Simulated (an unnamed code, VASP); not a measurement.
# Cross-check of GaH3 between VASP and the unnamed code

One calculation is typed for both programs; each brings its own data sets. How far apart do they land? The cell is generated by rule, not measured, and may not be a known phase. The cell is taken from a series of runs on this material, whose earlier steps may have relaxed, scaled, displaced or heated it; both programs get it as it stands.

Calculated with the unnamed code; plane waves, with VASP 6.6.1 beside it; LDA.

The structure was built from a prototype and need not be the compound's stable phase.

### 1. The starting structure

Symmetry: Pm-3m, No. 221, cubic system. The conventional cell has a = 3.438 Å, b = 3.438 Å, c = 3.438 Å, α = 90.00°, β = 90.00°, γ = 90.00°. Nearest to Ga lie 6 H at 1.72 Å. Nearest to H lie 2 Ga at 1.72 Å. Farther neighbours are not listed.

As a file:

```cif
data_structure
_symmetry_space_group_name_H-M 'P 1'
_symmetry_Int_Tables_number 1
_cell_length_a 3.4375
_cell_length_b 3.4375
_cell_length_c 3.4375
_cell_angle_alpha 90.000
_cell_angle_beta 90.000
_cell_angle_gamma 90.000
_cell_volume 40.62
loop_
_atom_site_label
_atom_site_type_symbol
_atom_site_fract_x
_atom_site_fract_y
_atom_site_fract_z
_atom_site_occupancy
Ga1 Ga 0.00000 0.00000 0.00000 1
H2 H 0.50000 0.00000 0.00000 1
H3 H 0.00000 0.50000 0.00000 1
H4 H 0.00000 0.00000 0.50000 1
```

### 2. VASP: zone-centre phonons, LDA, pair 1

Second derivatives magnify differences that forces hide, and they need a tight electronic threshold.

Lines of VASP's logs that name or quote its potential files are left out.

Contents of INCAR:

```
SYSTEM = GaH3
PREC = Accurate
ENCUT = 500
EDIFF = 1E-08
NELM = 120
ISMEAR = 1
SIGMA = 0.15
LREAL = .FALSE.
ALGO = Normal
GGA = CA
NBANDS = 14
LORBIT = 11
LWAVE = .FALSE.
LCHARG = .FALSE.
ISIF = 2
IBRION = 8
LASPH = .TRUE.
GGA_COMPAT = .FALSE.
KPAR = 2
```

Contents of POSCAR:

```
GaH3
1.0
    3.4375096482      0.0000000000      0.0000000000
    0.0000000000      3.4375096482      0.0000000000
    0.0000000000      0.0000000000      3.4375096482
Ga H
1 3
Direct
    0.0000000000      0.0000000000      0.0000000000
    0.5000000000      0.0000000000      0.0000000000
    0.0000000000      0.5000000000      0.0000000000
    0.0000000000      0.0000000000      0.5000000000
```

Contents of KPOINTS:

```
Automatic mesh
0
Gamma
10 10 10
0 0 0
```

Potentials, in the order of the species: Ga_d and H (LDA family, release 64).

Command:

```console
mpirun -np 2 vasp_std
```

Numbers of over 12 decimals in the logs are rounded to 6 here.

Output:

```text
[banner, memory and clock lines left out]
running    2 mpi-ranks, on    1 nodes
 distrk:  each k-point on    1 cores,    2 groups
 distr:  one band on    1 cores,    1 groups

 POSCAR found type information on POSCAR GaH
 POSCAR found :  2 types and       4 ions
 LDA part: xc-table for (Slater(with rela. corr.)+CA(PZ))
 , standard interpolation
 POSCAR, INCAR and KPOINTS ok, starting setup
 FFT: planning ... GRIDC
 FFT: planning ... GRID_SOFT
 FFT: planning ... GRID
 WAVECAR not read
 entering main loop
       N       E                     dE             d eps       ncg     rms          rms(c)
DAV:   1     0.622500527165E+02    0.62250E+02   -0.78926E+03  1598   0.158E+03
DAV:   2    -0.826332257563E+01   -0.70513E+02   -0.66523E+02  1742   0.301E+02
DAV:   3    -0.137039011650E+02   -0.54406E+01   -0.54198E+01  1886   0.668E+01
DAV:   4    -0.137895675900E+02   -0.85666E-01   -0.85657E-01  1854   0.944E+00
DAV:   5    -0.137907268510E+02   -0.11593E-02   -0.11592E-02  2004   0.100E+00    0.482E+00
DAV:   6    -0.132654769002E+02    0.52525E+00   -0.33204E-01  2274   0.114E+01    0.232E+00
DAV:   7    -0.131155444123E+02    0.14993E+00   -0.19087E-01  2144   0.371E+00    0.370E-01
DAV:   8    -0.131131557964E+02    0.23886E-02   -0.16268E-02  1922   0.212E+00    0.190E-01
DAV:   9    -0.131134568751E+02   -0.30108E-03   -0.13753E-03  1804   0.486E-01    0.407E-02
DAV:  10    -0.131134988917E+02   -0.42017E-04   -0.10479E-04  1926   0.129E-01    0.158E-02
DAV:  11    -0.131135091211E+02   -0.10229E-04   -0.16355E-05  1688   0.577E-02    0.277E-03
DAV:  12    -0.131135091033E+02    0.17786E-07   -0.13342E-06  2020   0.859E-03    0.662E-04
DAV:  13    -0.131135091245E+02   -0.21206E-07   -0.39878E-08  1828   0.154E-03    0.117E-04
DAV:  14    -0.131135091243E+02    0.24193E-09   -0.18466E-09  1384   0.657E-04
   1 F= -.13113509E+02 E0= -.13113604E+02  d E =0.284467E-03
 Linear response reoptimize wavefunctions to high precision
DAV:   1    -0.131135091243E+02   -0.50932E-10   -0.42408E-10  1226   0.254E-04
 Linear response DOF=           3
 Linear response progress:
  Degree of freedom:   1/  3
       N       E                     dE             d eps       ncg     rms          rms(c)
RMM:   1    -0.165337572048E+00   -0.16534E+00    0.10549E-01  4347   0.820E+00
RMM:   2    -0.166412137520E+00   -0.10746E-02   -0.21976E-02  6223   0.118E+00    0.598E-02
RMM:   3    -0.166787268657E+00   -0.37513E-03   -0.35353E-03  6574   0.392E-01    0.362E-02
RMM:   4    -0.166855297163E+00   -0.68029E-04   -0.27296E-04  6608   0.111E-01    0.436E-03
RMM:   5    -0.166831599809E+00    0.23697E-04   -0.20736E-05  6929   0.335E-02    0.224E-03
RMM:   6    -0.166809736810E+00    0.21863E-04   -0.25517E-06  6854   0.117E-02    0.330E-04
RMM:   7    -0.166813250068E+00   -0.35133E-05   -0.42288E-07  7049   0.413E-03    0.159E-04
RMM:   8    -0.166812279665E+00    0.97040E-06   -0.89615E-08  6853   0.159E-03    0.310E-05
RMM:   9    -0.166812486998E+00   -0.20733E-06   -0.22889E-08  7190   0.648E-04    0.102E-05
RMM:  10    -0.166812293144E+00    0.19385E-06   -0.68180E-09  7141   0.280E-04    0.195E-06
RMM:  11    -0.166812227632E+00    0.65512E-07   -0.26544E-09  7159   0.137E-04    0.911E-07
RMM:  12    -0.166812225873E+00    0.17585E-08   -0.14011E-09  7315   0.779E-05    0.512E-07
 first order change of Fermi-energy  -0.56483E-03
 force on displaced ion       1 direction 1 :  -4.961   0.000   0.000
 Linear response progress:
  Degree of freedom:   2/  3
       N       E                     dE             d eps       ncg     rms          rms(c)
RMM:   1    -0.189512302038E-01   -0.18951E-01   -0.84084E-03  6573   0.978E-01
RMM:   2    -0.171598423210E-01    0.17914E-02   -0.10045E-03  6460   0.167E-01    0.131E-01
RMM:   3    -0.173163008587E-01   -0.15646E-03   -0.23746E-04  6143   0.106E-01    0.685E-02
RMM:   4    -0.179527788142E-01   -0.63648E-03   -0.15879E-04  6564   0.888E-02    0.975E-03
RMM:   5    -0.180650673609E-01   -0.11229E-03   -0.78294E-06  6759   0.198E-02    0.717E-04
RMM:   6    -0.180675150486E-01   -0.24477E-05   -0.66941E-07  6992   0.516E-03    0.414E-04
RMM:   7    -0.180667528731E-01    0.76218E-06   -0.61493E-08  6739   0.168E-03    0.180E-04
RMM:   8    -0.180683796977E-01   -0.16268E-05   -0.10321E-08  6750   0.663E-04    0.322E-05
RMM:   9    -0.180681337017E-01    0.24600E-06   -0.90732E-10  7116   0.188E-04    0.108E-05
RMM:  10    -0.180680494409E-01    0.84261E-07   -0.41715E-11  6881   0.588E-05    0.180E-06
RMM:  11    -0.180680599028E-01   -0.10462E-07    0.30820E-11  6952   0.205E-05    0.523E-07
RMM:  12    -0.180680618456E-01   -0.19428E-08    0.68986E-11  6053   0.971E-06    0.185E-07
 first order change of Fermi-energy   0.51543E-03
 force on displaced ion       2 direction 1 :  -9.768  -0.000   0.000
 Linear response progress:
  Degree of freedom:   3/  3
       N       E                     dE             d eps       ncg     rms          rms(c)
RMM:   1    -0.155565688021E-01   -0.15557E-01   -0.86510E-03 11397   0.567E-01
RMM:   2    -0.151913250410E-01    0.36524E-03   -0.33741E-04 10801   0.117E-01    0.774E-02
RMM:   3    -0.154795271552E-01   -0.28820E-03   -0.50990E-05 11431   0.405E-02    0.448E-02
RMM:   4    -0.160325951488E-01   -0.55307E-03   -0.38846E-05 11293   0.296E-02    0.275E-03
RMM:   5    -0.160657867445E-01   -0.33192E-04   -0.11384E-06 11932   0.679E-03    0.543E-04
RMM:   6    -0.160591919970E-01    0.65947E-05   -0.86384E-08 11950   0.182E-03    0.219E-04
RMM:   7    -0.160603561663E-01   -0.11642E-05   -0.91993E-09 12274   0.514E-04    0.196E-05
RMM:   8    -0.160605612661E-01   -0.20510E-06   -0.26400E-11 11998   0.159E-04    0.105E-05
RMM:   9    -0.160605455695E-01    0.15697E-07   -0.20023E-10 12215   0.528E-05    0.231E-06
RMM:  10    -0.160605301920E-01    0.15378E-07   -0.17570E-10 11873   0.214E-05    0.556E-07
RMM:  11    -0.160605305697E-01   -0.37771E-09   -0.10185E-10 10697   0.104E-05    0.335E-07
 first order change of Fermi-energy  -0.10543E-03
 force on displaced ion       2 direction 2 :   0.000  -0.915   0.000
 Linear response finished
```

From OUTCAR (step 2):

```text
ion  position               nearest neighbor table
   1  0.000  0.000  0.000-   2 1.72   3 1.72   4 1.72   4 1.72   3 1.72   2 1.72
   2  0.500  0.000  0.000-   1 1.72   1 1.72
   3  0.000  0.500  0.000-   1 1.72   1 1.72
   4  0.000  0.000  0.500-   1 1.72   1 1.72

  LATTYP: Found a simple cubic cell.
 ALAT       =     3.4375096482

 Subroutine GETGRP returns: Found 48 space group operations
 (whereof 48 operations were pure point group operations)

The static configuration has the point symmetry O_h .

 Found     56 irreducible k-points:

   k-points           NKPTS =     56   k-points in BZ     NKDIM =     56   number of bands    NBANDS=     14

   dimension x,y,z NGX =    28 NGY =   28 NGZ =   28
   dimension x,y,z NGXF=    56 NGYF=   56 NGZF=   56

   ENCUT  =  500.0 eV  36.75 Ry    6.06 a.u.   6.27  6.27  6.27*2*pi/ulx,y,z

   NELECT =      16.0000    total number of electrons

 k-points in reciprocal lattice and weights: Automatic mesh
   0.00000000  0.00000000  0.00000000       0.001
   0.10000000  0.00000000  0.00000000       0.006
   0.20000000  0.00000000  0.00000000       0.006
   0.30000000  0.00000000  0.00000000       0.006
   0.40000000  0.00000000  0.00000000       0.006
   0.50000000  0.00000000  0.00000000       0.003
   0.10000000  0.10000000  0.00000000       0.012
   0.20000000  0.10000000  0.00000000       0.024
   0.30000000  0.10000000  0.00000000       0.024
[...]
0.50000000  0.50000000  0.40000000       0.006
   0.50000000  0.50000000  0.50000000       0.001

 average (electrostatic) potential at core
       1 -70.3473       2 -35.3337       3 -35.3337       4 -35.3337

  Total        0.0002931      0.0002931      0.0002931     -0.0000000     -0.0000000      0.0000000
  in kB        0.0115606      0.0115606      0.0115606     -0.0000000     -0.0000000      0.0000000
  external PRESSURE =       0.0115606 kB  Pullay stress =       0.0000000 kB

  energy-cutoff  :      500.00
  volume of cell :       40.62
      direct lattice vectors                 reciprocal lattice vectors
     3.437509648  0.000000000  0.000000000     0.290908274  0.000000000  0.000000000
     0.000000000  3.437509648  0.000000000     0.000000000  0.290908274  0.000000000
     0.000000000  0.000000000  3.437509648     0.000000000  0.000000000  0.290908274

 POSITION                                       TOTAL-FORCE (eV/Angst)
 -----------------------------------------------------------------------------------
      0.00000      0.00000      0.00000         0.000000      0.000000      0.000000
      1.71875      0.00000      0.00000         0.000000      0.000000      0.000000
      0.00000      1.71875      0.00000         0.000000      0.000000      0.000000
      0.00000      0.00000      1.71875         0.000000      0.000000      0.000000
 -----------------------------------------------------------------------------------
    total drift:                                0.000000     -0.000000     -0.000000

 Eigenvectors and eigenvalues of the dynamical matrix
 ----------------------------------------------------

   1 f  =   50.489871 THz   317.237217 2PiTHz 1684.160821 cm-1   208.809235 meV
             X         Y         Z           dx          dy          dz
      0.000000  0.000000  0.000000    -0.000676   -0.074068   -0.000000
      1.718755  0.000000  0.000000     0.008827   -0.173427    0.000000
      0.000000  1.718755  0.000000    -0.001584    0.966580   -0.000000
      0.000000  0.000000  1.718755    -0.001584   -0.173427    0.000000

   2 f  =   50.489871 THz   317.237217 2PiTHz 1684.160821 cm-1   208.809235 meV
             X         Y         Z           dx          dy          dz
      0.000000  0.000000  0.000000     0.000000    0.000000   -0.074071
      1.718755  0.000000  0.000000    -0.000000    0.000000   -0.173434
      0.000000  1.718755  0.000000     0.000000   -0.000000   -0.173434
      0.000000  0.000000  1.718755     0.000000    0.000000    0.966620

   3 f  =   50.489871 THz   317.237217 2PiTHz 1684.160821 cm-1   208.809235 meV
             X         Y         Z           dx          dy          dz
      0.000000  0.000000  0.000000    -0.074068    0.000676   -0.000000
      1.718755  0.000000  0.000000     0.966580    0.001584   -0.000000
      0.000000  1.718755  0.000000    -0.173427   -0.008827    0.000000
      0.000000  0.000000  1.718755    -0.173427    0.001584    0.000000

   4 f  =   14.061671 THz    88.352084 2PiTHz  469.046851 cm-1    58.154372 meV
             X         Y         Z           dx          dy          dz
      0.000000  0.000000  0.000000    -0.000000    0.000000    0.000000
      1.718755  0.000000  0.000000     0.000000    0.688013    0.146487
      0.000000  1.718755  0.000000     0.071970    0.000000   -0.146487
      0.000000  0.000000  1.718755    -0.071970   -0.688013    0.000000

   5 f  =   14.061671 THz    88.352084 2PiTHz  469.046851 cm-1    58.154372 meV
             X         Y         Z           dx          dy          dz
      0.000000  0.000000  0.000000     0.000000   -0.000000    0.000000
      1.718755  0.000000  0.000000     0.000000    0.163035   -0.631327
      0.000000  1.718755  0.000000    -0.273580    0.000000    0.631327
      0.000000  0.000000  1.718755     0.273580   -0.163035    0.000000

   6 f  =   14.061671 THz    88.352084 2PiTHz  469.046851 cm-1    58.154372 meV
             X         Y         Z           dx          dy          dz
      0.000000  0.000000  0.000000    -0.000000    0.000000    0.000000
      1.718755  0.000000  0.000000     0.000000    0.007581    0.282786
      0.000000  1.718755  0.000000    -0.648054   -0.000000   -0.282786
      0.000000  0.000000  1.718755     0.648054   -0.007581   -0.000000

   7 f  =   10.245379 THz    64.373615 2PiTHz  341.749057 cm-1    42.371464 meV
             X         Y         Z           dx          dy          dz
      0.000000  0.000000  0.000000     0.019982    0.173097   -0.046143
      1.718755  0.000000  0.000000    -0.025378   -0.649574    0.173157
      0.000000  1.718755  0.000000    -0.074987   -0.219833    0.173157
      0.000000  0.000000  1.718755    -0.074987   -0.649574    0.058601

   8 f  =   10.245379 THz    64.373615 2PiTHz  341.749057 cm-1    42.371464 meV
             X         Y         Z           dx          dy          dz
      0.000000  0.000000  0.000000     0.022655    0.043614    0.173423
      1.718755  0.000000  0.000000    -0.028771   -0.163669   -0.650797
      0.000000  1.718755  0.000000    -0.085015   -0.055390   -0.650797
      0.000000  0.000000  1.718755    -0.085015   -0.163669   -0.220247

   9 f  =   10.245379 THz    64.373615 2PiTHz  341.749057 cm-1    42.371464 meV
             X         Y         Z           dx          dy          dz
      0.000000  0.000000  0.000000     0.177703   -0.025025   -0.016920
      1.718755  0.000000  0.000000    -0.225683    0.093909    0.063496
      0.000000  1.718755  0.000000    -0.666859    0.031781    0.063496
      0.000000  0.000000  1.718755    -0.666859    0.093909    0.021489

  10 f/i=    0.092400 THz     0.580569 2PiTHz    3.082148 cm-1     0.382137 meV
             X         Y         Z           dx          dy          dz
      0.000000  0.000000  0.000000     0.644170    0.739640   -0.000045
      1.718755  0.000000  0.000000     0.075573    0.083866   -0.000005
      0.000000  1.718755  0.000000     0.073041    0.086773   -0.000005
      0.000000  0.000000  1.718755     0.073041    0.083866   -0.000005

  11 f/i=    0.092400 THz     0.580569 2PiTHz    3.082148 cm-1     0.382137 meV
             X         Y         Z           dx          dy          dz
      0.000000  0.000000  0.000000     0.001603   -0.001336    0.980825
      1.718755  0.000000  0.000000     0.000188   -0.000152    0.111213
      0.000000  1.718755  0.000000     0.000182   -0.000157    0.111213
      0.000000  0.000000  1.718755     0.000182   -0.000152    0.115068

  12 f/i=    0.092400 THz     0.580569 2PiTHz    3.082148 cm-1     0.382137 meV
             X         Y         Z           dx          dy          dz
      0.000000  0.000000  0.000000     0.739638   -0.644169   -0.002086
      1.718755  0.000000  0.000000     0.086773   -0.073040   -0.000237
      0.000000  1.718755  0.000000     0.083866   -0.075573   -0.000237
      0.000000  0.000000  1.718755     0.083866   -0.073040   -0.000245

 ELASTIC MODULI CONTR FROM IONIC RELAXATION (kBar)
 Direction    XX          YY          ZZ          XY          YZ          ZX
 --------------------------------------------------------------------------------
 XX           0.0000      0.0000      0.0000      0.0000      0.0000      0.0000
 YY           0.0000      0.0000      0.0000      0.0000      0.0000      0.0000
 ZZ           0.0000      0.0000      0.0000      0.0000      0.0000      0.0000
 XY           0.0000      0.0000      0.0000      0.0000      0.0000      0.0000
 YZ           0.0000      0.0000      0.0000      0.0000      0.0000      0.0000
 ZX           0.0000      0.0000      0.0000      0.0000      0.0000      0.0000
 --------------------------------------------------------------------------------
```

(Part 1 of 2 ends here.)

[Lines on the potential files, build, host, timing and source positions are cut from VASP's logs without a mark.]

[Logs are printed without paths, hosts, clocks, repeated set-up lines and the standing remarks that a program may print on its own settings, such as how far it seeks lower states.]

[Hosts, paths, dates, database ids (printed as entryN), source tags and the programs' standing remarks are cut or masked in the printed files.]

[VASP runs that did not converge can be left out without a line of their own.]
